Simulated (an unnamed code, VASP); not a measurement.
# One calculation of AlIn2As2P, two programs

```
Al In P As
1.0
     4.44052    0.00000    0.00000
     0.00000    4.44052    0.00000
     0.00000    0.00000    5.86231
Al In P As
1 2 1 2
Direct
  0.00000 0.00000 0.00000
  0.00000 0.50000 0.50000
  0.50000 0.00000 0.50000
  0.00000 0.00000 0.50000
  0.50000 0.50000 0.77140
  0.50000 0.50000 0.22860
```

Change from the starting cell: species swapped into the CeCr2Si2C type (P4/mmm, No. 123).

Alike in both runs: task relaxation of cell and atoms; functional PBE; k mesh 4 × 4 × 4; occupations gaussian, width 0.1 eV; no spin polarisation.

|  | VASP | unnamed code |
| --- | --- | --- |
| version | VASP 6.6.1 | unnamed code |
| potentials or method | VASP PAW PBE potentials, release 64 (Al, In_d, P, As) | scalar-relativistic, plane waves, PAW |
| plane-wave cutoff (eV) | 600 | 420 |
| valence electrons in the cell | 44 | 64 |

|  | VASP | unnamed code | unnamed code less VASP |
| --- | --- | --- | --- |
| gap on the k mesh at the Fermi level, each at its own relaxed structure (eV) | none | none | - |
| relaxed volume (Å³/atom) | 24.98 | 24.90 | -0.083 |
| relaxed cell length with the largest relative difference (Å) | 5.387 | 5.377 | -0.0096 |
| energy change over the relaxation (meV/atom) | -803 | -806 | -3.6 |

A gap of «none» marks a metal or a gap that the smearing closes. The two sets of potentials don't hold the same shells in valence.

Caveats: the volume moved by over 15 % (VASP).

How long it took:

|  | VASP | unnamed code |
| --- | --- | --- |
| wall time | not given | 67 s |
| run on | 1 core | 1 thread |
| processor | Intel Xeon 6975P-C (Granite Rapids) | Intel Xeon Platinum 8259CL (Skylake/Cascade Lake) |
| launch command | `mpirun -np 1 vasp_std > vasp.out` | `dft run input.yaml --threads 1 --pin off --max-ram 2560MiB --backend cpu --events-out ev --progress --plain --runs-dir out` |

Each run was timed once on a host shared with other jobs, which can slow it. The unnamed code's time covers its whole relaxation, of 10 steps. The unnamed code was a development build. These times show the scale of the cost.
